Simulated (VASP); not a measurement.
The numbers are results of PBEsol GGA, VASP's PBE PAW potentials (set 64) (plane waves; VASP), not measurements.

Input for VASP

**INCAR**
```
# general
SYSTEM   = Na2CN2
PREC     = Accurate
ENCUT    = 520
LREAL    = F
LASPH    = T

# electronic loop
EDIFF    = 1E-8
NELM     = 100
ALGO     = Normal

# smearing
ISMEAR   = 0
SIGMA    = 0.01

# functional
GGA      = PS

# ions
IBRION   = 8
NSW      = 1

# output
LWAVE    = F
LCHARG   = F

# other
LEPSILON = T
```

**POSCAR**
```
Na2CN2
1
    2.5009574206    -2.4762475499     0.0031342154
    2.5009574206     2.4762475499     0.0031342154
   -1.8615093336     0.0000000000     5.2049336411
Na C N
2 1 2
Direct
  0.3245937686   0.3245937686   0.6903463580
  0.6754062314   0.6754062314   0.3096536420
  0.0000000000   0.0000000000   0.0000000000
  0.1568163164   0.1568163164   0.2282399877
  0.8431836836   0.8431836836   0.7717600123
```

KPOINTS:
```
Automatic mesh
0
Gamma
7 7 4
0 0 0
```

POTCAR, in this order: Na_pv C N (PBE.64 set). Program: vasp_std.

Output

**OUTCAR**
```
 ion  position               nearest neighbor table
   1  0.325  0.325  0.690-
   2  0.675  0.675  0.310-
   3  0.000  0.000  0.000-   4 1.24   5 1.24
   4  0.157  0.157  0.228-   3 1.24
   5  0.843  0.843  0.772-   3 1.24
  LATTYP: Found a base centered monoclinic cell.
 ALAT       =     5.0019187690
 B/A-ratio  =     0.9901190580
 C/A-ratio  =     1.1051355087
 COS(beta)  =    -0.3355739496
 Subroutine PRICEL returns:
 Original cell was already a primitive cell.
 Subroutine GETGRP returns: Found  4 space group operations
The static configuration has the point symmetry C_2h.
The dynamic configuration has the point symmetry C_2h.
 Subroutine INISYM returns: Found  4 space group operations
 Subroutine IBZKPT returns following result:
 Found     60 irreducible k-points:

 Following reciprocal coordinates:
            Coordinates               Weight
  0.000000  0.000000  0.000000      1.000000
  0.142857 -0.000000  0.000000      4.000000
  0.285714  0.000000  0.000000      4.000000
...
```

OSZICAR:
```
...
RMM:   8    -0.113971905394E+00    0.25364E-05   -0.24080E-07  4078   0.181E-03    0.239E-04
RMM:   9    -0.113971435194E+00    0.47020E-06   -0.20059E-07  3967   0.678E-04    0.816E-05
RMM:  10    -0.113972204489E+00   -0.76930E-06   -0.24953E-08  4075   0.287E-04    0.129E-05
RMM:  11    -0.113972160191E+00    0.44298E-07   -0.12223E-07  4290   0.130E-04    0.899E-06
RMM:  12    -0.113972139320E+00    0.20871E-07    0.16043E-09  4218   0.679E-05    0.263E-06
RMM:  13    -0.113972147845E+00   -0.85256E-08    0.92753E-08  4183   0.507E-05    0.752E-07
 Linear response progress:
  Degree of freedom:   5/  9
       N       E                     dE             d eps       ncg     rms          rms(c)
RMM:   1    -0.114463248351E+00   -0.11446E+00    0.63327E-02  3758   0.184E+00
RMM:   2    -0.111286493874E+00    0.31768E-02   -0.63935E-03  3850   0.492E-01    0.155E-01
RMM:   3    -0.111157902036E+00    0.12859E-03   -0.20615E-04  3976   0.965E-02    0.914E-02
RMM:   4    -0.111133423182E+00    0.24479E-04   -0.86152E-05  3702   0.545E-02    0.741E-03
RMM:   5    -0.111030165472E+00    0.10326E-03   -0.59488E-06  3794   0.176E-02    0.200E-03
RMM:   6    -0.111005373751E+00    0.24792E-04   -0.64619E-07  4178   0.552E-03    0.580E-04
RMM:   7    -0.111000310677E+00    0.50631E-05   -0.32133E-08  4077   0.149E-03    0.150E-04
RMM:   8    -0.111000587478E+00   -0.27680E-06   -0.71096E-10  4273   0.417E-04    0.598E-05
RMM:   9    -0.111000535303E+00    0.52175E-07   -0.70944E-10  3957   0.178E-04    0.138E-05
RMM:  10    -0.111000667103E+00   -0.13180E-06   -0.25952E-09  4119   0.644E-05    0.591E-06
RMM:  11    -0.111000691346E+00   -0.24243E-07    0.71021E-09  3960   0.370E-05    0.661E-07
RMM:  12    -0.111000692437E+00   -0.10910E-08   -0.19624E-08  3816   0.233E-05    0.396E-07
 Linear response progress:
  Degree of freedom:   6/  9
       N       E                     dE             d eps       ncg     rms          rms(c)
RMM:   1    -0.176526513641E+00   -0.17653E+00    0.36975E-01  5314   0.313E+00
RMM:   2    -0.144071157369E+00    0.32455E-01    0.10855E-02  3654   0.133E+00    0.521E-01
RMM:   3    -0.145596651277E+00   -0.15255E-02   -0.29271E-03  3853   0.498E-01    0.267E-01
RMM:   4    -0.146160014424E+00   -0.56336E-03   -0.26614E-03  3839   0.354E-01    0.515E-02
RMM:   5    -0.146361020637E+00   -0.20101E-03   -0.13961E-04  4283   0.103E-01    0.243E-02
RMM:   6    -0.146220823901E+00    0.14020E-03   -0.88400E-05  3614   0.475E-02    0.955E-03
RMM:   7    -0.146253492213E+00   -0.32668E-04   -0.10423E-05  4005   0.185E-02    0.383E-03
RMM:   8    -0.146284677372E+00   -0.31185E-04   -0.35003E-06  4118   0.108E-02    0.229E-03
RMM:   9    -0.146269222637E+00    0.15455E-04   -0.18233E-06  3716   0.472E-03    0.341E-04
RMM:  10    -0.146270605603E+00   -0.13830E-05    0.11797E-08  4393   0.135E-03    0.166E-04
RMM:  11    -0.146270702179E+00   -0.96576E-07   -0.36323E-08  4237   0.420E-04    0.491E-05
RMM:  12    -0.146270727228E+00   -0.25048E-07    0.42879E-08  4193   0.134E-04    0.184E-05
RMM:  13    -0.146270754982E+00   -0.27754E-07    0.57069E-08  4049   0.750E-05    0.106E-05
RMM:  14    -0.146270804587E+00   -0.49605E-07   -0.30495E-08  4279   0.481E-05    0.245E-06
RMM:  15    -0.146270796836E+00    0.77504E-08    0.57078E-08  3957   0.310E-05    0.931E-07
 Linear response progress:
  Degree of freedom:   7/  9
       N       E                     dE             d eps       ncg     rms          rms(c)
RMM:   1    -0.239479074349E+00   -0.23948E+00    0.97345E-02  4269   0.266E+00
RMM:   2    -0.234269346063E+00    0.52097E-02   -0.85571E-03  3824   0.684E-01    0.183E-01
RMM:   3    -0.235060452439E+00   -0.79111E-03   -0.16723E-03  3872   0.265E-01    0.879E-02
RMM:   4    -0.236163093994E+00   -0.11026E-02   -0.62456E-04  3944   0.152E-01    0.236E-02
RMM:   5    -0.236286836712E+00   -0.12374E-03   -0.42549E-05  4131   0.452E-02    0.123E-02
RMM:   6    -0.236315670832E+00   -0.28834E-04   -0.12858E-06  4127   0.158E-02    0.438E-03
RMM:   7    -0.236317127522E+00   -0.14567E-05   -0.31369E-06  3941   0.573E-03    0.141E-03
RMM:   8    -0.236313552555E+00    0.35750E-05   -0.20301E-06  4197   0.247E-03    0.435E-04
RMM:   9    -0.236312726890E+00    0.82566E-06   -0.30307E-07  3832   0.102E-03    0.163E-04
RMM:  10    -0.236313139612E+00   -0.41272E-06   -0.33581E-07  4041   0.411E-04    0.694E-05
RMM:  11    -0.236313084317E+00    0.55296E-07    0.84983E-08  4272   0.196E-04    0.245E-05
RMM:  12    -0.236313081125E+00    0.31915E-08   -0.16924E-07  4307   0.895E-05    0.856E-06
RMM:  13    -0.236313099224E+00   -0.18099E-07   -0.17551E-08  3889   0.577E-05    0.303E-06
RMM:  14    -0.236313101883E+00   -0.26592E-08    0.12008E-08  4469   0.445E-05    0.133E-06
 Linear response progress:
  Degree of freedom:   8/  9
       N       E                     dE             d eps       ncg     rms          rms(c)
RMM:   1    -0.238533964682E+00   -0.23853E+00    0.77648E-02  6530   0.260E+00
RMM:   2    -0.234005404049E+00    0.45286E-02   -0.88599E-03  6273   0.668E-01    0.151E-01
RMM:   3    -0.234995727145E+00   -0.99032E-03   -0.11773E-03  6402   0.222E-01    0.720E-02
RMM:   4    -0.236234860323E+00   -0.12391E-02   -0.56015E-04  6248   0.140E-01    0.168E-02
RMM:   5    -0.236253073858E+00   -0.18214E-04   -0.32391E-05  7060   0.418E-02    0.185E-03
RMM:   6    -0.236263196626E+00   -0.10123E-04   -0.17944E-06  7037   0.873E-03    0.120E-03
RMM:   7    -0.236257142034E+00    0.60546E-05   -0.15823E-07  6101   0.292E-03    0.304E-04
RMM:   8    -0.236262409834E+00   -0.52678E-05   -0.28706E-08  6838   0.109E-03    0.108E-04
RMM:   9    -0.236262683809E+00   -0.27397E-06   -0.46818E-08  7032   0.405E-04    0.282E-05
RMM:  10    -0.236262898380E+00   -0.21457E-06   -0.11555E-07  7235   0.137E-04    0.106E-05
RMM:  11    -0.236262919838E+00   -0.21459E-07    0.65831E-08  6552   0.610E-05    0.479E-06
RMM:  12    -0.236262883359E+00    0.36480E-07   -0.31087E-08  6603   0.433E-05    0.104E-06
RMM:  13    -0.236262877313E+00    0.60455E-08   -0.23842E-08  5840   0.319E-05    0.580E-07
 Linear response progress:
  Degree of freedom:   9/  9
       N       E                     dE             d eps       ncg     rms          rms(c)
RMM:   1    -0.281962023172E+00   -0.28196E+00    0.71124E-02  4812   0.316E+00
RMM:   2    -0.248382944404E+00    0.33579E-01   -0.12737E-02  3892   0.782E-01    0.356E-01
RMM:   3    -0.246783750501E+00    0.15992E-02   -0.59970E-03  3785   0.429E-01    0.173E-01
RMM:   4    -0.247727997342E+00   -0.94425E-03   -0.19846E-03  4203   0.250E-01    0.678E-02
RMM:   5    -0.248008064337E+00   -0.28007E-03   -0.11416E-04  3731   0.751E-02    0.169E-02
RMM:   6    -0.248084145981E+00   -0.76082E-04   -0.24301E-05  4163   0.289E-02    0.605E-03
RMM:   7    -0.248072259143E+00    0.11887E-04    0.92978E-06  4021   0.105E-02    0.289E-03
RMM:   8    -0.248059434089E+00    0.12825E-04   -0.24292E-06  4017   0.451E-03    0.687E-04
RMM:   9    -0.248060986993E+00   -0.15529E-05   -0.40142E-07  3950   0.222E-03    0.387E-04
RMM:  10    -0.248062360371E+00   -0.13734E-05   -0.13811E-07  3856   0.102E-03    0.628E-05
RMM:  11    -0.248062325917E+00    0.34454E-07    0.66243E-08  4178   0.437E-04    0.346E-05
RMM:  12    -0.248062387792E+00   -0.61875E-07   -0.13711E-07  4066   0.217E-04    0.958E-06
RMM:  13    -0.248062385043E+00    0.27484E-08    0.45428E-07  4269   0.122E-04    0.463E-06
RMM:  14    -0.248062391230E+00   -0.61864E-08    0.15859E-08  4277   0.671E-05    0.259E-06
 Linear response finished
```

File OUTCAR:
```
------------------------ aborting loop because EDIFF is reached ----------------------------------------

 HEAD OF MICROSCOPIC STATIC DIELECTRIC TENSOR (INDEPENDENT PARTICLE, excluding Hartree and local field effects)
 ------------------------------------------------------
           2.734098     0.000000     0.596005
           0.000000     2.516067     0.000000
           0.596007     0.000000     4.808518
 ------------------------------------------------------

 MACROSCOPIC STATIC DIELECTRIC TENSOR (including local field effects in DFT)
 ------------------------------------------------------
           2.484246     0.000000     0.266829
           0.000000     2.360078     0.000000
           0.266831     0.000000     3.436014
 ------------------------------------------------------

 PIEZOELECTRIC TENSOR (including local field effects)  for field in x, y, z        (e  Angst)
          XX          YY          ZZ          XY          YZ          ZX
  --------------------------------------------------------------------------------
  x     0.00000     0.00000     0.00000     0.00000     0.00000     0.00000
  y     0.00000     0.00000     0.00000     0.00000     0.00000     0.00000
  z     0.00000     0.00000     0.00000     0.00000     0.00000     0.00000

 PIEZOELECTRIC TENSOR (including local field effects)  for field in x, y, z        (C/m^2)
          XX          YY          ZZ          XY          YZ          ZX
  --------------------------------------------------------------------------------
  x     0.00000     0.00000     0.00000     0.00000     0.00000     0.00000
  y     0.00000     0.00000     0.00000     0.00000     0.00000     0.00000
  z     0.00000     0.00000     0.00000     0.00000     0.00000     0.00000

 BORN EFFECTIVE CHARGES (including local field effects) (in |e|, cummulative output)
 ---------------------------------------------------------------------------------
 ion    1
    1     1.05466     0.00000     0.00100
    2     0.00000     1.03464     0.00000
    3    -0.01455     0.00000     1.18248
 ion    2
    1     1.05466     0.00000     0.00100
    2     0.00000     1.03464     0.00000
    3    -0.01455     0.00000     1.18248
 ion    3
    1     0.11498     0.00000     1.10961
    2     0.00000    -0.22060     0.00000
    3     0.98565     0.00000     2.75430
 ion    4
    1    -1.11215     0.00000    -0.55580
    2     0.00000    -0.92434     0.00000
    3    -0.47828     0.00000    -2.55963
 ion    5
    1    -1.11215     0.00000    -0.55580
    2     0.00000    -0.92434     0.00000
    3    -0.47828     0.00000    -2.55963

   1 f  =   61.437553 THz   386.023529 2PiTHz 2049.336170 cm-1   254.085188 meV
             X         Y         Z           dx          dy          dz
      0.338504  0.000000  3.595242     0.000343    0.000000   -0.004746
      2.801901  0.000000  1.615960     0.000343    0.000000   -0.004746
      0.000000  0.000000  0.000000     0.237908    0.000000    0.805834
      0.359511  0.000000  1.188957    -0.110635   -0.000000   -0.367088
      2.780895  0.000000  4.022245    -0.110635   -0.000000   -0.367088

   2 f  =   37.948941 THz   238.440229 2PiTHz 1265.840419 cm-1   156.944139 meV
             X         Y         Z           dx          dy          dz
      0.338504  0.000000  3.595242    -0.003187    0.000000    0.007964
      2.801901  0.000000  1.615960     0.003187    0.000000   -0.007964
      0.000000  0.000000  0.000000     0.000000    0.000000    0.000000
      0.359511  0.000000  1.188957    -0.205133   -0.000000   -0.676644
      2.780895  0.000000  4.022245     0.205133   -0.000000    0.676644

   3 f  =   19.396915 THz   121.874408 2PiTHz  647.011424 cm-1    80.219157 meV
             X         Y         Z           dx          dy          dz
      0.338504  0.000000  3.595242     0.011143   -0.000000   -0.019287
      2.801901  0.000000  1.615960     0.011143   -0.000000   -0.019287
      0.000000  0.000000  0.000000    -0.810401   -0.000000    0.253754
      0.359511  0.000000  1.188957     0.361042    0.000000   -0.092640
      2.780895  0.000000  4.022245     0.361042    0.000000   -0.092640

   4 f  =   19.108879 THz   120.064626 2PiTHz  637.403585 cm-1    79.027937 meV
             X         Y         Z           dx          dy          dz
      0.338504  0.000000  3.595242     0.000000   -0.005771    0.000000
      2.801901  0.000000  1.615960     0.000000   -0.005771    0.000000
      0.000000  0.000000  0.000000     0.000000   -0.831740   -0.000000
      0.359511  0.000000  1.188957    -0.000000    0.392519    0.000000
      2.780895  0.000000  4.022245    -0.000000    0.392519    0.000000

   5 f  =    7.024344 THz    44.135255 2PiTHz  234.306897 cm-1    29.050340 meV
             X         Y         Z           dx          dy          dz
      0.338504  0.000000  3.595242    -0.165922   -0.000000    0.615335
      2.801901  0.000000  1.615960     0.165922    0.000000   -0.615335
      0.000000  0.000000  0.000000    -0.000000   -0.000000   -0.000000
      0.359511  0.000000  1.188957    -0.290826   -0.000000    0.096192
      2.780895  0.000000  4.022245     0.290826    0.000000   -0.096192

   6 f  =    6.948704 THz    43.659996 2PiTHz  231.783822 cm-1    28.737518 meV
             X         Y         Z           dx          dy          dz
      0.338504  0.000000  3.595242     0.000000   -0.457603   -0.000000
      2.801901  0.000000  1.615960     0.000000    0.457603    0.000000
      0.000000  0.000000  0.000000    -0.000000   -0.000000   -0.000000
      0.359511  0.000000  1.188957     0.000000   -0.539073   -0.000000
      2.780895  0.000000  4.022245    -0.000000    0.539073   -0.000000

   7 f  =    6.624582 THz    41.623474 2PiTHz  220.972258 cm-1    27.397056 meV
             X         Y         Z           dx          dy          dz
      0.338504  0.000000  3.595242    -0.251957   -0.000000    0.408725
      2.801901  0.000000  1.615960    -0.251957   -0.000000    0.408725
      0.000000  0.000000  0.000000     0.173288    0.000000   -0.325033
      0.359511  0.000000  1.188957     0.241121    0.000000   -0.378793
      2.780895  0.000000  4.022245     0.241121    0.000000   -0.378793

   8 f  =    6.596297 THz    41.445758 2PiTHz  220.028794 cm-1    27.280081 meV
...
```
(Selected blocks of OUTCAR.)

**OUTCAR**
```
 val. band max:        1.3170730801   @ k =   0.0000   0.0000   0.5000

 cond. band min:       4.3586012202   @ k =   0.0000   0.0000   0.0000


 Fermi energy:         1.4369416880

 k-point     1 :       0.0000    0.0000    0.0000
  band No.  band energies     occupation
      1     -20.9923      2.00000
      2     -20.9016      2.00000
      3     -20.8878      2.00000
      4     -20.8818      2.00000
      5     -20.8481      2.00000
      6     -20.8410      2.00000
      7     -16.2684      2.00000
      8     -14.0887      2.00000
      9      -4.4866      2.00000
     10      -2.6120      2.00000
     11      -2.5050      2.00000
     12      -2.3033      2.00000
     13       1.0042      2.00000
     14       1.1345      2.00000
     15       4.3586      0.00000
     16       7.6082      0.00000
     17       7.9248      0.00000
     18       8.9057      0.00000

 k-point     2 :       0.1429   -0.0000    0.0000
  band No.  band energies     occupation
      1     -20.9890      2.00000
      2     -20.9177      2.00000
      3     -20.8843      2.00000
      4     -20.8771      2.00000
      5     -20.8577      2.00000
      6     -20.8443      2.00000
      7     -16.2271      2.00000
      8     -14.0746      2.00000
      9      -4.3890      2.00000
     10      -2.8546      2.00000
     11      -2.5549      2.00000
     12      -2.3553      2.00000
     13       0.8168      2.00000
     14       1.1077      2.00000
     15       4.7848      0.00000
     16       7.5586      0.00000
     17       7.7716      0.00000
     18       9.3137      0.00000

 k-point     3 :       0.2857    0.0000    0.0000
  band No.  band energies     occupation
      1     -20.9843      2.00000
      2     -20.9424      2.00000
      3     -20.8859      2.00000
      4     -20.8780      2.00000
      5     -20.8707      2.00000
      6     -20.8478      2.00000
      7     -16.1331      2.00000
      8     -14.0430      2.00000
      9      -4.1563      2.00000
...
```

Tensors are in the Cartesian frame of the cell as typed.

The structure comes from a computed database's Na2CN2 entry (C2/m); how it stands against other phases isn't given here. It was relaxed first.
